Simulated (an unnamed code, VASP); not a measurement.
Two plane-wave programs on SbC

```xyz
2
Lattice="0.0000 2.9548 2.9548 2.9548 0.0000 2.9548 2.9548 2.9548 0.0000" Properties=species:S:1:pos:R:3 pbc="T T T"
Sb    0.0000    0.0000    0.0000
C     2.9548    2.9548    2.9548
```

Alike in both runs: task relaxation of cell and atoms; functional PBE; k mesh 6 × 6 × 6; occupations gaussian, width 0.1 eV; no spin polarisation.

|  | VASP | unnamed code |
| --- | --- | --- |
| version | VASP 6.6.1 | unnamed code |
| potentials or method | VASP PAW PBE potentials, release 64 (Sb, C) | scalar-relativistic, plane waves, PAW |
| plane-wave cutoff (eV) | 600 | 420 |
| valence electrons in the cell | 9 | 19 |

VASP gave:

| Item | Value |
| --- | --- |
| gap on the k mesh at the Fermi level, each at its own relaxed structure (eV) | none |
| relaxed volume (Å³/atom) | 14.57 |
| relaxed cell length with the largest relative difference (Å) | 3.454 |
| energy change over the relaxation (meV/atom) | -1157 |

Estimate the unnamed code's values.

gap on the k mesh at the Fermi level, each at its own relaxed structure (eV): none; relaxed volume (Å³/atom): 14.66; relaxed cell length with the largest relative difference (Å): 3.461; energy change over the relaxation (meV/atom): -1140.

A gap of «none» marks a metal or a gap that the smearing closes. The two sets of potentials don't hold the same shells in valence.

Caveats: the volume moved by over 15 % (VASP). Spin-orbit coupling is left out, which matters for the levels of Sb.

Time and hardware:

- unnamed code: 11 s of wall time on 1 thread of an Arm Neoverse N1, started by `dft run input.yaml --threads 1 --pin off --max-ram 2560MiB --backend cpu --events-out ev --progress --plain --runs-dir out`.

Each run was timed once on a host shared with other jobs, which can slow it. The unnamed code's time covers its whole relaxation, of 7 steps. The unnamed code was a development build. These times show the scale of the cost.
